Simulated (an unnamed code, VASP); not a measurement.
**Cross-check of SnCl2 (1T-SnCl2, 1 layer) between VASP and the unnamed code**

One calculation is typed for both programs; each brings its own data sets. How far apart do they land? Of the first pair: The structure shown is the start of the unnamed-code relaxation below; VASP solves that cell, so the two are compared at the walk's first step.

Method: plane waves, with VASP 6.6.1 beside it; PBE, in the unnamed code.

## Step 1: Starting point

The cell holds 3 atoms: 2 Cl and 1 Sn. Its edges and angles: a = 3.284 Å, b = 3.284 Å, c = 19.812 Å, α = 90.0°, β = 90.0°, γ = 120.0°. Vacuum lies along c.

As a file:

```cif
data_structure
_symmetry_space_group_name_H-M 'P 1'
_symmetry_Int_Tables_number 1
_cell_length_a 3.2842
_cell_length_b 3.2842
_cell_length_c 19.8119
_cell_angle_alpha 90.000
_cell_angle_beta 90.000
_cell_angle_gamma 120.000
_cell_volume 185.06
loop_
_atom_site_label
_atom_site_type_symbol
_atom_site_fract_x
_atom_site_fract_y
_atom_site_fract_z
_atom_site_occupancy
Cl1 Cl 0.66667 0.33333 0.42903 1
Cl2 Cl 0.33333 0.66667 0.57097 1
Sn3 Sn 0.00000 0.00000 0.50000 1
```

## Step 2: unnamed code: relaxation, PBE

The unnamed code runs on its default PAW (the set named soft_2) files.

The two programs are compared at the cell with which this relaxation starts, whose forces are those of its first step.

input.yaml reads:

```yaml
crystal:
  lattice:
    - [3.284153, 0.0, 0.0]
    - [-1.6420765, 2.8441599279, 0.0]
    - [0.0, 0.0, 19.8119316783]
  atoms:
    - { symbol: Cl, position: [0.6666666667, 0.3333333333, 0.4290343889] }
    - { symbol: Sn, position: [0.0, 0.0, 0.5] }
    - { symbol: Cl, position: [0.3333333333, 0.6666666667, 0.5709656111] }
kpoints:
  mp_grid: { grid: [12, 12, 1] }
hamiltonian:
  xc: pbe
scf:
  occupations: { method: fermi_dirac, width: 0.05 }
  convergence: { dr2_threshold: 1.0e-08 }
efield:
  axis: 3
  dipole_correction: true
  ramp_position: 0.97
  ramp_width: 0.04
relax:
  f_tol: 0.01
  cell: { fix: [c, alpha, beta] }
output:
  write_potential: true
  write_density: true
  volumetric_format: npy
```

The run is started by

```sh
dft run input.yaml --threads 4 --pin off --max-ram 8192MiB --backend cpu --events-out ev --progress --plain --runs-dir out
```

Numbers of over 12 decimals in the logs are rounded to 6 here.

The program printed:

```text
Warning: relax.cell: scf.convergence.dr2_threshold = 1e-8 eV is looser than the 3e-10 eV advised for a relaxation that steers and ends on the stress (1e-10 eV for each atom of the cell: 3). What an SCF threshold leaves in a stress goes as its square root, and in the free energy as the threshold itself, and one threshold admits the most on a small cell: [figures from the program's tests cut] Set scf.convergence.dr2_threshold to 3e-10 eV or tighter. The threshold is an SCF's pass mark: one that does not reach it within its budget of iterations ends unconverged, or closes short of it on a stop that the run arms, and scf.convergence.dr2_threshold's page says what that costs each kind of run
Engine: dft, aarch64-unknown-linux-gnu
Pseudopotentials: kind: paw
Pseudopotential: Cl, paw, valence charge 7, recommended cutoff 420 eV (normal), Cl.paw
Pseudopotential: Sn, paw, valence charge 14, recommended cutoff 420 eV (normal), Sn.paw
Functional definition: PBE
  parameter kappa = 0.804
  parameter beta = 0.066725
  exchange = pbe_x(kappa = kappa, mu = beta*pi^2/3)
  correlation = pbe_c(beta = beta)
Crystal: 3 atoms, lattice volume = 185.056 Å³
Basis set: ecut = 420 eV, 3679 PW (Γ), exchange–correlation on 48×48×270 points (8 copies of the dense FFT grid, shifted against one another)
Bands: 18, of which v1, the nominal top of the filled ones, is band 14 counted from 1 (13 counted from 0)
Symmetry: 6 space group operations
k-points: 19 of 144 (time reversal used)
Non-local potential: Cl, projectors of the file, l = 0: 2, l = 1: 2, l = 2: 2
Non-local potential: Sn, projectors of the file, l = 0: 2, l = 1: 2, l = 2: 2, l = 3: 2
PAW form: soft (Blöchl's): semilocal exchange-correlation on the pseudo side does not see the compensation charge
PAW one-centre angular grid: Cl, 110 points (default); XC on 64 Gauss nodes
PAW one-centre angular grid: Sn, 590 points (default); XC on 64 Gauss nodes
Initial density: superposition of atomic densities (neutral atoms: chi_scale 0, normalization atom), corrected by the library's trained network
Initial wavefunctions: pseudopotential atomic-orbital guess
Functional: x = pbe(κ = 0.804, μ = 0.219515), c = pbe(β = 0.066725)
SCF iter   1: F=—  HF=-8180.005588 eV  |F-HF|=—  |Δ(HF+E_count)|=         —  Δρ=5.12e-3  dr2=8.35e-2  ethr=1.77e-3  p=-0.000 e·Å  D=-1.10e-4 V/Å  ΔV_dip=0.00 eV  dr2_dipole=1.39e-7  V_vac-E_F(+/−)=2.47/2.47 eV  ⟨swp⟩=10.6  Hψ=2596  notcnv=0
efield: sawtooth ramp at fractional position 0.9700 (set: `efield.ramp_position`, or a place that a band, a saddle search or an elastic batch's reference lends), width 0.0400; the density the first Hamiltonian is built on has a dipole p = -0.000 e·Å; the dipole correction subtracts the counter field D = -1.10e-4 V/Å, which shifts the + side's vacuum level by +0.00 eV against the − side's; the planar-averaged density in the ramp window peaks in size at 1.3e-5 e/Å³
preconditioner: auto → none  [insulator: Δε(μ)=0.740 eV  Ē_g=17.436 eV  σ=0.050 eV  W_gap=1.00  n_scr=12 (ndim 8)  ℏωp=14.4 eV  f_vac=0.687  D(μ)=0.00/eV (n_scr^D=0)  ε∞_Penn≈1.7]
SCF iter   2: F=—  HF=-8179.992241 eV  |F-HF|=—  |Δ(HF+E_count)|=   1.33e-2  Δρ=3.37e-3  dr2=3.21e-2  ethr=2.98e-4  p=0.000 e·Å  D=1.51e-4 V/Å  ΔV_dip=-0.00 eV  dr2_dipole=1.73e-6  V_vac-E_F(+/−)=2.98/2.99 eV  ⟨swp⟩=4.1  Hψ=1007  notcnv=0
SCF iter   3: F=—  HF=-8179.985833 eV  |F-HF|=—  |Δ(HF+E_count)|=   6.41e-3  Δρ=1.89e-3  dr2=4.49e-3  ethr=1.15e-4  p=-0.001 e·Å  D=-4.96e-4 V/Å  ΔV_dip=0.01 eV  dr2_dipole=1.09e-5  V_vac-E_F(+/−)=2.75/2.74 eV  ⟨swp⟩=2.9  Hψ=546  notcnv=0
SCF iter   4: F=—  HF=-8179.986110 eV  |F-HF|=—  |Δ(HF+E_count)|=   2.77e-4  Δρ=5.92e-4  dr2=2.04e-3  ethr=1.60e-5  p=0.003 e·Å  D=2.93e-3 V/Å  ΔV_dip=-0.06 eV  dr2_dipole=4.25e-4  V_vac-E_F(+/−)=2.76/2.82 eV  ⟨swp⟩=2.2  Hψ=496  notcnv=0
SCF iter   5: F=—  HF=-8179.986877 eV  |F-HF|=—  |Δ(HF+E_count)|=   7.67e-4  Δρ=6.81e-4  dr2=8.01e-3  ethr=7.28e-6  p=-0.006 e·Å  D=-6.32e-3 V/Å  ΔV_dip=0.13 eV  dr2_dipole=1.97e-3  V_vac-E_F(+/−)=2.86/2.74 eV  ⟨swp⟩=2.8  Hψ=731  notcnv=0  recentre
SCF iter   6: F=—  HF=-8179.985921 eV  |F-HF|=—  |Δ(HF+E_count)|=   9.56e-4  Δρ=2.17e-4  dr2=2.78e-4  ethr=7.28e-6  p=0.001 e·Å  D=1.07e-3 V/Å  ΔV_dip=-0.02 eV  dr2_dipole=5.70e-5  V_vac-E_F(+/−)=2.78/2.81 eV  ⟨swp⟩=2.9  Hψ=691  notcnv=0
SCF iter   7: F=—  HF=-8179.985906 eV  |F-HF|=—  |Δ(HF+E_count)|=   1.53e-5  Δρ=4.20e-5  dr2=8.39e-6  ethr=9.92e-7  p=0.000 e·Å  D=1.91e-4 V/Å  ΔV_dip=-0.00 eV  dr2_dipole=1.71e-6  V_vac-E_F(+/−)=2.80/2.80 eV  ⟨swp⟩=2.4  Hψ=475  notcnv=0
[...]
SCF iter   5: F=—  HF=-8186.148559 eV  |F-HF|=—  |Δ(HF+E_count)|=   4.45e-8  Δρ=2.62e-6  dr2=7.39e-8  ethr=3.57e-11  p=-0.000 e·Å  D=-1.66e-5 V/Å  ΔV_dip=0.00 eV  dr2_dipole=1.28e-8  V_vac-E_F(+/−)=5.54/5.54 eV  ⟨swp⟩=9.0  Hψ=2143  notcnv=0
SCF iter   6: F=-8186.148559 eV  HF=-8186.148559 eV  |F-HF|=7.15e-9  |Δ(HF+E_count)|=   5.90e-9  Δρ=1.01e-6  dr2=8.96e-9  ethr=3.57e-11  p=0.000 e·Å  D=7.11e-6 V/Å  ΔV_dip=-0.00 eV  dr2_dipole=1.39e-9  V_vac-E_F(+/−)=5.54/5.54 eV  ⟨swp⟩=6.6  Hψ=2211  notcnv=0
SCF 13 converged in 6 iterations: F = -8186.148559 eV  dr2 = 8.96e-9
relax step  13: F+E_penalty+E_count = -8186.14855867 eV  Δ(F+E_penalty+E_count) = -6.754e-5 eV  max|allowed force component| = 2.669e-3 eV/Å  Δτ_max = 0.0074 Å  P = -0.002 GPa  Ω = 316.796 Å³  energy of the carried Pulay correction = -1.061e-3 eV  fix = [c, alpha, beta]  reactions: c -0.002 GPa  (6 SCF iters, accepted)
iter 1 solved again at ethr=4.26e-7 eV; its pass at ethr=3.10e-3 eV (dr2=1.19e-4 eV) is discarded
SCF iter   1: F=—  HF=-8186.149616 eV  |F-HF|=—  |Δ(HF+E_count)|=         —  Δρ=4.53e-5  dr2=9.02e-7  ethr=4.26e-7  p=0.000 e·Å  D=7.11e-6 V/Å  ΔV_dip=-0.00 eV  dr2_dipole=1.38e-9  V_vac-E_F(+/−)=5.54/5.54 eV  ⟨swp⟩=3.1  Hψ=3016  notcnv=0
efield: sawtooth ramp at fractional position 0.9700 (set: `efield.ramp_position`, or a place that a band, a saddle search or an elastic batch's reference lends), width 0.0400; the density the first Hamiltonian is built on has a dipole p = 0.000 e·Å; the dipole correction subtracts the counter field D = 7.11e-6 V/Å, which shifts the + side's vacuum level by -0.00 eV against the − side's; the planar-averaged density in the ramp window peaks in size at 4.0e-7 e/Å³
preconditioner: auto → Resta (q_TF=auto, 1.821 Å⁻¹)  ε∞=1.8  [insulator: Δε(μ)=2.377 eV  Ē_g=9.962 eV  σ=0.050 eV  W_gap=1.00  n_scr=40 (ndim 8)  ℏωp=8.9 eV  f_vac=0.693  D(μ)=0.00/eV (n_scr^D=0)  ε∞_Penn≈1.8  vacuum switching on, ρ_ref=7.2e-3 e/Å³]
SCF iter   2: F=—  HF=-8186.149549 eV  |F-HF|=—  |Δ(HF+E_count)|=   6.62e-5  Δρ=2.23e-5  dr2=2.22e-7  ethr=3.22e-9  p=-0.000 e·Å  D=-4.43e-6 V/Å  ΔV_dip=0.00 eV  dr2_dipole=1.25e-9  V_vac-E_F(+/−)=5.54/5.54 eV  ⟨swp⟩=2.0  Hψ=608  notcnv=0
SCF iter   3: F=—  HF=-8186.149573 eV  |F-HF|=—  |Δ(HF+E_count)|=   2.35e-5  Δρ=5.03e-6  dr2=7.08e-8  ethr=7.94e-10  p=0.000 e·Å  D=1.80e-5 V/Å  ΔV_dip=-0.00 eV  dr2_dipole=1.12e-8  V_vac-E_F(+/−)=5.54/5.54 eV  ⟨swp⟩=2.2  Hψ=503  notcnv=0
SCF iter   4: F=—  HF=-8186.149575 eV  |F-HF|=—  |Δ(HF+E_count)|=   1.84e-6  Δρ=2.28e-6  dr2=4.90e-8  ethr=2.53e-10  p=-0.000 e·Å  D=-1.37e-5 V/Å  ΔV_dip=0.00 eV  dr2_dipole=8.94e-9  V_vac-E_F(+/−)=5.54/5.54 eV  ⟨swp⟩=3.0  Hψ=628  notcnv=0
SCF iter   5: F=-8186.149575 eV  HF=-8186.149575 eV  |F-HF|=4.90e-8  |Δ(HF+E_count)|=   2.29e-7  Δρ=8.49e-7  dr2=5.40e-9  ethr=3.57e-11  p=-0.000 e·Å  D=-3.55e-6 V/Å  ΔV_dip=0.00 eV  dr2_dipole=9.14e-10  V_vac-E_F(+/−)=5.54/5.54 eV  ⟨swp⟩=8.7  Hψ=2382  notcnv=0
SCF 14 converged in 5 iterations: F = -8186.149575 eV  dr2 = 5.40e-9
relax step  14: F+E_penalty+E_count = -8186.14957503 eV  Δ(F+E_penalty+E_count) = -1.016e-3 eV  max|allowed force component| = 3.200e-3 eV/Å  Δτ_max = 0.0000 Å  P = -0.004 GPa  Ω = 316.796 Å³  fix = [c, alpha, beta]  reactions: c -0.005 GPa  stress off target by 4.03e-3 GPa on what of the cell is left free  SCF on the basis re-selected at this cell (its energy is not comparable with the rows above)  (5 SCF iters)
basis re-selected at this cell: Δ(F+E_penalty+E_count) = -1.016e-3 eV, ΔP = -0.002 GPa vs the last step (what re-selecting the basis moved, of the pressure what is left beyond the Pulay correction that the steps carried, after the strain that the cell walked since its last selection, with what the two solves' SCF thresholds leave and, on support functions, any second-order correction that the steps lacked; it is no m [...]
WARN: The output density's exchange-correlation potential varies sharply where the density is thin. Do not read a vacuum level from v_tot or v_xc, or from such a field of the output density. On a cell that repeats whose density bears no net charge and no dipole along the vacuum's axis use v_es (v_loc + v_h of the components); under efield.dipole_correction with no amplitude use v_es + v_field, which holds any externa [...]
SCF converged after 5 iterations
Free energy (F): -8186.149575 eV
Harris-Foulkes:  -8186.149575 eV  (|F-HF|=4.90e-8)
Internal energy: -8186.149575 eV  (E = F + TS)
E sigma→0 (E₀):  -8186.149575 eV
Fermi energy:    -2.681365 eV
Dipole field:    D = 0.000029 V/Å  (p = 0.000050 e·Å, saw-weighted, corrected)
Work function:   Φ+ = 5.5435 eV   Φ− = 5.5440 eV
Levels:          The Fermi level and band energies are counted from a zero that moves with the ramp; work functions are not
--- Per-component energies (eV) ---
  E_band       = -406.836474
  E_kinetic    = 504.368434
  E_local      = -10839.541115  (includes V_loc(G=0)·N_el)
  E_nonlocal   = 23.551461
  E_hartree    = 5291.564820
  E_xc         = -597.125961
  E_vxc        = -339.586236  (∫ρ·V_xc dr)
  E_paw        = -5448.549301  (= ΣΔE_a)
  E_vpaw       = -338.758340  (= ΣTr[D̂ρ^β])
  E_aug_tail   = 0.000182  (compensation charges beyond the density's cutoff)
  E_efield     = 0.000000  (sawtooth field / dipole correction)
  E_vefield    = -0.000160  (∫n·V_field dr)
  E_ewald      = 2879.581906
  E_smearing   = -0.000000  (= −TS)
  E_closure    = 0.000000  (closes the sum)
  Σ components = -8186.149575   (vs F -8186.149575, Δ=0.00e0)
--- Forces (eV/Å), atoms counted from 1 ---
  atom   1  Cl     0.00000000     0.00000000     0.00316356
  atom   2  Sn     0.00000000     0.00000000     0.00003818
  atom   3  Cl    -0.00000000    -0.00000000    -0.00319909
  max |Σ_I F_I| component: 2.65e-6 eV/Å
--- Stress (GPa, compression-positive) ---
       -0.004026      -0.000000       0.000000
       -0.000000      -0.004026      -0.000000
        0.000000      -0.000000      -0.004822
  P = ⅓ Tr σ = -0.0043 GPa (-0.043 kbar)
--- Band table (eV; the first three rows and the last of 19) ---
  k-point 0: bands = [... 10 lower, -5.8532, -5.8532, -5.5812, -4.7057, -1.5439, 0.1395, 0.1395, 2.3330]
  k-point 1: bands = [... 10 lower, -5.8857, -5.7869, -5.5751, -4.5809, -1.3838, 0.0526, 0.2029, 2.4455]
  k-point 2: bands = [... 10 lower, -6.0222, -5.7357, -5.5729, -4.3620, -1.0303, -0.0312, 0.3678, 2.7014]
  k-point 18: bands = [... 10 lower, -6.7164, -5.6580, -5.6580, -3.9214, 0.5299, 0.5299, 0.6811, 4.0693]
--- Relaxed structure (12 steps of the walk, 12 accepted, 2 SCFs on fresh bases) ---
  F+E_penalty+E_count = -8186.14957503 eV   max|allowed force component| = 3.200e-3 eV/Å   (the final SCF, on the basis selected at the relaxed cell)
  cell:  # Å, volume = 316.7959 Å³
    - [4.296957, 0, 0]
    - [-2.148479, 3.721274, 0]
    - [0, 0, 19.8119316783]
  atoms:
    - { symbol: Cl, position: [0.666667, 0.333333, 0.424893] }
    - { symbol: Sn, position: [0, 0, 0.500000] }
    - { symbol: Cl, position: [0.333333, 0.666667, 0.575107] }
```

The job ended after 26 s (4 threads of Arm Neoverse V2, shared host; peak memory 0.56 GiB).

In the SCF lines HF is the Harris–Foulkes energy and dr2 the Hartree energy of the density residual, in eV; the loop may stop once dr2 is under the threshold and the program's other checks hold. Hψ counts applications of the Hamiltonian.

[end of part 1 of 2]

[Lines on the potential files, build, host, timing and source positions are cut from VASP's logs without a mark.]

[Logs are printed without paths, hosts, clocks, repeated set-up lines and the standing remarks that a program may print on its own settings, such as how far it seeks lower states.]

[Hosts, paths, dates, database ids (printed as entryN), source tags and the programs' standing remarks are cut or masked in the printed files.]

[VASP runs that did not converge can be left out without a line of their own.]
